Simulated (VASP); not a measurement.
# MoPd (Fm-3m) in VASP: a series of runs, part 2 of 2

VASP 6.6.1. The steps go on from the part before.

## Step 3: Relaxation of cell and atoms, PBE

This run uses another cell than the first one, of 15.08 Å³/atom.

Input file INCAR:

```
SYSTEM = MoPd
PREC = Accurate ; ENCUT = 500
EDIFF = 1E-7 ; ISMEAR = 0
SIGMA = 0.1 ; LREAL = .False.
LASPH = .True. ; NELM = 120
ALGO = Normal ; ISIF = 3
LWAVE = .False. ; LCHARG = .False.
GGA = PE ; IBRION = 2
NSW = 90 ; EDIFFG = -0.04
GGA_COMPAT = .False. ; NELMIN = 4
```

Input file KPOINTS:

```
regular mesh
0
Gamma
  6 6 6
  0 0 0
```

Input file POSCAR:

```
MoPd
1.0
    0.0000000000      2.4708090700      2.4708090700
    2.4708090700      0.0000000000      2.4708090700
    2.4708090700      2.4708090700      0.0000000000
Mo Pd
1 1
Direct
    0.5000000000      0.5000000000      0.5000000000
    0.0000000000      0.0000000000      0.0000000000
```

Potentials or basis: VASP PAW PBE potentials, release 64 (Mo_sv, Pd).

Started as:

```
$ cat potpaw_PBE.64/Mo_sv/POTCAR potpaw_PBE.64/Pd/POTCAR > POTCAR
$ mpirun -np 1 vasp_std > vasp.out
```

OUTCAR:

```text
SYSTEM = MoPd
   PREC = Accurate
   ENCUT = 500
   EDIFF = 1E-7
   ISMEAR = 0
   LREAL = .False.
   LASPH = .True.
   NELM = 120
   ISIF = 3
   GGA = PE
   IBRION = 2
   NSW = 90
   EDIFFG = -0.04
   NELMIN = 4

 ion  position               nearest neighbor table
   1  0.500  0.500  0.500-   2 2.47   2 2.47   2 2.47   2 2.47   2 2.47   2 2.47
   2  0.000  0.000  0.000-   1 2.47   1 2.47   1 2.47   1 2.47   1 2.47   1 2.47

  LATTYP: Found a face centered cubic cell.
 ALAT       =     4.9416181400

  Lattice vectors:

 A1 = (   0.0000000000,   2.4708090700,   2.4708090700)
 A2 = (   2.4708090700,   0.0000000000,   2.4708090700)
 A3 = (   2.4708090700,   2.4708090700,   0.0000000000)

Analysis of symmetry for initial positions (statically):
=====================================================================
 Subroutine PRICEL returns:
 Original cell was already a primitive cell.

 Routine SETGRP: Setting up the symmetry group for a
 face centered cubic supercell.

 Subroutine GETGRP returns: Found 48 space group operations
 (whereof 48 operations were pure point group operations)
 out of a pool of 48 trial point group operations.

The static configuration has the point symmetry O_h .

Analysis of symmetry for dynamics (positions and initial velocities):
=====================================================================
 Subroutine PRICEL returns:
 Original cell was already a primitive cell.

 Routine SETGRP: Setting up the symmetry group for a
 face centered cubic supercell.

 Subroutine GETGRP returns: Found 48 space group operations
 (whereof 48 operations were pure point group operations)
 out of a pool of 48 trial point group operations.

The dynamic configuration has the point symmetry O_h .

 Subroutine INISYM returns: Found 48 space group operations
 (whereof 48 operations are pure point group operations),
 and found     1 'primitive' translations

----------------------------------------------------------------------------------------

                                     Primitive cell

  volume of cell :      30.1681

  direct lattice vectors                    reciprocal lattice vectors
     0.000000000  2.470809070  2.470809070    -0.202362864  0.202362864  0.202362864
     2.470809070  0.000000000  2.470809070     0.202362864 -0.202362864  0.202362864
     2.470809070  2.470809070  0.000000000     0.202362864  0.202362864 -0.202362864

  length of vectors
     3.494251697  3.494251697  3.494251697     0.350502762  0.350502762  0.350502762

  position of ions in fractional coordinates (direct lattice)
     0.500000000  0.500000000  0.500000000
     0.000000000  0.000000000  0.000000000

  ion indices of the primitive-cell ions
   primitive index   ion index
                 1           1
                 2           2

----------------------------------------------------------------------------------------

 KPOINTS: regular mesh

Automatic generation of k-mesh.
 Grid dimensions read from file:
 generate k-points for:    6    6    6

 Generating k-lattice:

  Cartesian coordinates                     Fractional coordinates (reciprocal lattice)
    -0.033727144  0.033727144  0.033727144     0.166666667  0.000000000  0.000000000
     0.033727144 -0.033727144  0.033727144     0.000000000  0.166666667  0.000000000
     0.033727144  0.033727144 -0.033727144     0.000000000  0.000000000  0.166666667

  Length of vectors
     0.058417127  0.058417127  0.058417127

  Shift w.r.t. Gamma in fractional coordinates (k-lattice)
     0.000000000  0.000000000  0.000000000

 Subroutine IBZKPT returns following result:
 ===========================================

 Found     16 irreducible k-points:

 Following reciprocal coordinates:
            Coordinates               Weight
  0.000000  0.000000  0.000000      1.000000
  0.166667  0.000000  0.000000      8.000000
  0.333333  0.000000  0.000000      8.000000
  0.500000  0.000000  0.000000      4.000000
  0.166667  0.166667  0.000000      6.000000
  0.333333  0.166667  0.000000     24.000000
[... 8 lines left out ...]
 -0.333333  0.333333  0.166667     24.000000
 -0.333333  0.500000  0.166667     12.000000
   k-points           NKPTS =     16   k-points in BZ     NKDIM =     16   number of bands    NBANDS=     16
   number of dos      NEDOS =    301   number of ions     NIONS =      2
   total plane-waves  NPLWV =  21952
   dimension x,y,z NGX =    28 NGY =   28 NGZ =   28
   dimension x,y,z NGXF=    56 NGYF=   56 NGZF=   56
   ions per type =               1   1
   NGX,Y,Z   is equivalent  to a cutoff of  13.32, 13.32, 13.32 a.u.
   NGXF,Y,Z  is equivalent  to a cutoff of  26.64, 26.64, 26.64 a.u.
 SYSTEM =  MoPd
   PREC   = accura    normal or accurate (medium, high low for compatibility)
   ISTART =      0    job   : 0-new  1-cont  2-samecut
   ICHARG =      2    charge: 1-file 2-atom 10-const
   ISPIN  =      1    spin polarized calculation?
   LNONCOLLINEAR =      F non collinear calculations
   LSORBIT =      F    spin-orbit coupling
   LASPH  =      T    aspherical Exc in radial PAW
   ENCUT  =  500.0 eV  36.75 Ry    6.06 a.u.   6.37  6.37  6.37*2*pi/ulx,y,z
   NELM   =    120;   NELMIN=  4; NELMDL= -5     # of ELM steps
   EDIFF  = 0.1E-06   stopping-criterion for ELM
   LREAL  =      F    real-space projection
   EDIFFG = -.4E-01   stopping-criterion for IOM
   NSW    =     90    number of steps for IOM
   IBRION =      2    ionic relax: 0-MD 1-quasi-New 2-CG
   NFREE  =      1    steps in history (QN), initial steepest desc. (CG)
   ISIF   =      3    stress and relaxation
   ISYM   =      2    0-nonsym 1-usesym 2-fastsym
   POTIM  = 0.5000    time-step for ionic-motion
   TEBEG  =    0.0;   TEEND  =   0.0 temperature during run
   PSTRESS=    0.0 pullay stress
   NELECT =      24.0000    total number of electrons
   NUPDOWN=      -1.0000    fix difference up-down
   EMIN   =  10.00;   EMAX   =-10.00  energy-range for DOS
   EFERMI =   0.00;   METHOD = LEGACY
   ISMEAR =     0;   SIGMA  =   0.10  broadening in eV -4-tet -1-fermi 0-gaus
   EFERMI_NEDOS =   21; number of points for ismear=-14 and -15
   IALGO  =     38    algorithm
   IMIX   =      4    mixing-type and parameters
     AMIX     =   0.40;   BMIX     =  1.00
     AMIX_MAG =   1.60;   BMIX_MAG =  1.00
  volume/ion in A,a.u.               =      15.08       101.79
  Fermi-wavevector in a.u.,A,eV,Ry     =   1.516920  2.866563 31.307642  2.301047
  Thomas-Fermi vector in A             =   2.626245
   LORBIT       =      0    0 simple, 1 ext, 2 COOP (PROOUT), +10 PAW based schemes
   GGA     = PE    functional components
   LHFCALC =     F    Hartree Fock is set to
   AEXX    =    0.0000 exact exchange contribution
   IVDW    =     0    specifies the selected vdW correction
   LEPSILON=     F    determine dielectric tensor
   LRPA    =     F    only Hartree local field effects (RPA)
 conjugate gradient relaxation of ions
 non-spin polarized calculation
 Gauss-broadening in eV      SIGMA  =   0.10
  energy-cutoff  :      500.00
  volume of cell :       30.17
 maximum number of plane-waves:       778
 NGX is ok and might be reduce to    28
   NGX = 13   NGY = 13   NGZ = 13

--------------------------------------- Ionic step        1  -------------------------------------------

 number of electron      24.0000002 magnetization

 Free energy of the ion-electron system (eV)
  ---------------------------------------------------
  ext. energy  EPLUGINS =         0.00000000
  ---------------------------------------------------
  free energy    TOTEN  =       -13.39755115 eV

  energy without entropy =      -13.38523780  energy(sigma->0) =      -13.39139447

 E-fermi :  12.1460     XC(G=0): -13.2502

 val. band max:       12.0929394450   @ k =   0.3333   0.1667   0.0000
 cond. band min:      12.2428351668   @ k =   0.3333   0.3333   0.0000
 fundamental gap:      0.1498957218
 Fermi energy:        12.1460101494

 k-point     1 :       0.0000    0.0000    0.0000
  band No.  band energies     occupation
      1     -49.2696      2.00000
      2     -23.3226      2.00000
      3     -23.3226      2.00000
      4     -23.3226      2.00000
      5       4.3008      2.00000
      6       5.5645      2.00000
[... 8 lines left out ...]
     15      15.8543      0.00000
     16      20.5002      0.00000
[... 424 lines left out ...]
  energy  without entropy=      -13.9393998743  energy(sigma->0) =      -13.94824744

--------------------------------------- Ionic step        5  -------------------------------------------

 number of electron      24.0000000 magnetization

 Free energy of the ion-electron system (eV)
  ---------------------------------------------------
  ext. energy  EPLUGINS =         0.00000000
  ---------------------------------------------------
  free energy    TOTEN  =       -13.95737997 eV

  energy without entropy =      -13.93982681  energy(sigma->0) =      -13.94860339

 E-fermi :   9.5859     XC(G=0): -12.3322

 val. band max:        9.5668736553   @ k =   0.3333   0.1667   0.0000
 cond. band min:       9.6476865003   @ k =   0.5000   0.3333   0.1667
 fundamental gap:      0.0808128450
 Fermi energy:         9.5859006660

 k-point     1 :       0.0000    0.0000    0.0000
  band No.  band energies     occupation
      1     -51.8984      2.00000
      2     -25.9173      2.00000
      3     -25.9173      2.00000
      4     -25.9173      2.00000
      5       2.6650      2.00000
      6       4.1980      2.00000
[... 8 lines left out ...]
     15      12.4092      0.00000
     16      18.3599      0.00000
[... 312 lines left out ...]
  FREE ENERGIE OF THE ION-ELECTRON SYSTEM (eV)
  ---------------------------------------------------
  free  energy   TOTEN  =       -13.9573799729 eV

  energy  without entropy=      -13.9398268105  energy(sigma->0) =      -13.94860339

 reached required accuracy - stopping structural energy minimisation
```

OSZICAR:

```text
N       E                     dE             d eps       ncg     rms          rms(c)
DAV:   1     0.200851535935E+03    0.20085E+03   -0.14453E+04   512   0.148E+03
DAV:   2    -0.108447156749E+02   -0.21170E+03   -0.20883E+03   656   0.405E+02
DAV:   3    -0.143185205019E+02   -0.34738E+01   -0.34575E+01   560   0.570E+01
[... 55 lines left out ...]
DAV:   3    -0.139573480047E+02    0.95721E-04   -0.86603E-04   592   0.265E-01    0.556E-02
DAV:   4    -0.139573697365E+02   -0.21732E-04   -0.10134E-04   528   0.925E-02    0.301E-02
DAV:   5    -0.139573792815E+02   -0.95450E-05   -0.39370E-05   528   0.436E-02    0.389E-03
DAV:   6    -0.139573799020E+02   -0.62045E-06   -0.16504E-06   544   0.112E-02    0.222E-03
DAV:   7    -0.139573799729E+02   -0.70910E-07   -0.10897E-07   272   0.206E-03
   5 F= -.13957380E+02 E0= -.13948603E+02  d E =-.559829E+00
```

CONTCAR:

```text
MoPd
   1.00000000000000
    -0.0000000000000000    2.6058668669519998    2.6058668669519998
     2.6058668669519998   -0.0000000000000000    2.6058668669519998
     2.6058668669519998    2.6058668669519998    0.0000000000000000
  Mo              Pd
     1     1
Direct
     0.5000000000000000    0.5000000000000000    0.5000000000000000
     0.0000000000000000    0.0000000000000000    0.0000000000000000

  0.00000000E+00  0.00000000E+00  0.00000000E+00
  0.00000000E+00  0.00000000E+00  0.00000000E+00
```

It took 82 s on 1 thread of Intel Xeon 8481C, shared host; peak memory 0.16 GiB.

Results:

- Free energy: -13.9574 eV
- Relaxed volume: 17.70 Å³/atom
- Relaxed cell: a = 3.685 Å, b = 3.685 Å, c = 3.685 Å, α = 60.00°, β = 60.00°, γ = 60.00°
- Space group after relaxing (to 0.1 Å): Fm-3m (No. 225)
- Pressure after relaxing: 0.0 GPa
- Band gap on the k mesh: zero (bands 12 and 13 overlap by 1.54 eV)

Final structure:
```cif
data_structure
_symmetry_space_group_name_H-M 'P 1'
_symmetry_Int_Tables_number 1
_cell_length_a 3.6853
_cell_length_b 3.6853
_cell_length_c 3.6853
_cell_angle_alpha 60.000
_cell_angle_beta 60.000
_cell_angle_gamma 60.000
_cell_volume 35.39
loop_
_atom_site_label
_atom_site_type_symbol
_atom_site_fract_x
_atom_site_fract_y
_atom_site_fract_z
_atom_site_occupancy
Mo1 Mo 0.50000 0.50000 0.50000 1
Pd1 Pd 0.00000 0.00000 0.00000 1
```

Levels at points of the mesh, in eV from the Fermi level:
```csv
k point,band 9,band 10,band 11,band 12,band 13,band 14
"(0.00, 0.00, 0.00)",-4.81,-4.81,1.07,1.07,1.07,2.82
"(0.50, 0.00, 0.00)",-3.08,-3.08,-1.57,-1.57,-0.48,0.25
"(0.50, 0.50, 0.00)",-2.85,-2.85,-0.42,0.69,0.69,0.98
```

Caveat: the k points lie up to 0.35 Å⁻¹ apart in the final cell, too coarse for converged energies and pressures of a metal; the volume moved by over 15 % at a fixed basis, so the end points are rough.

## Step 4: Single point, PBE

This run uses another cell than the first one, of 15.08 Å³/atom.

Input file INCAR:

```
PREC = Accurate ; ENCUT = 500
EDIFF = 1E-6 ; ISMEAR = 0
SIGMA = 0.1 ; LREAL = False
LASPH = True ; NELM = 120
ALGO = Normal ; ISIF = 2
LWAVE = False ; LCHARG = False
GGA = PE ; NBANDS = 19
GGA_COMPAT = False
```

Input file KPOINTS:

```
regular mesh
0
Gamma
  6 6 6
```

POSCAR is that of step 3.

Started as:

```
$ cat potpaw_PBE.64/Mo_sv/POTCAR potpaw_PBE.64/Pd/POTCAR > POTCAR
$ mpirun -np 1 vasp_std > vasp.out
```

Wall time 15 s (1 thread of Intel Xeon 8481C, shared host); peak memory 0.16 GiB.

It converged, with:

| Property | Result |
| --- | --- |
| Free energy | -13.3976 eV |
| Pressure | 39.9 GPa |
| Band gap on the k mesh | zero (bands 12 and 13 overlap by 1.85 eV) |

Levels at points of the mesh, in eV from the Fermi level:
| k point | band 8 | band 9 | band 10 | band 11 | band 12 | band 13 | band 14 | band 15 |
| --- | --- | --- | --- | --- | --- | --- | --- | --- |
| (0.00, 0.00, 0.00) | -5.97 | -5.97 | -5.97 | 1.44 | 1.44 | 1.44 | 3.71 | 3.71 |
| (0.50, 0.00, 0.00) | -4.45 | -3.70 | -3.70 | -1.96 | -1.96 | -0.33 | 0.27 | 0.27 |
| (0.50, 0.50, 0.00) | -4.37 | -3.41 | -3.41 | -0.66 | 0.85 | 0.85 | 1.34 | 3.72 |

Caveat: the k points lie up to 0.37 Å⁻¹ apart, too coarse for converged energies and pressures of a metal.

## Step 5: Summary

| task | spin | cell | gap on the mesh (eV) | pressure (GPa) |
| --- | --- | --- | --- | --- |
| single point | collinear | a = 3.685 Å, angles 60.0°, 2 atoms | none | 0.1 |
| relaxation of cell and atoms | off | relaxed from a = 3.494 Å, angles 60.0°, 2 atoms | none | 0.0 |
| single point | off | a = 3.494 Å, angles 60.0°, 2 atoms | none | 39.9 |

Alike in all rows: level PBE; potentials or basis VASP PAW PBE potentials, release 64 (Mo_sv, Pd); k mesh 6 × 6 × 6; cutoff (eV) 500; smearing gaussian 0.1 eV.

Caveats: some runs use coarse meshes; the volume moved by over 15 % at a fixed basis, so the end points are rough (at least some runs).

Absolute energies hang on the potentials; compare differences alone.

The gap in the log of VASP goes by the Fermi energy; the results here count the filled bands.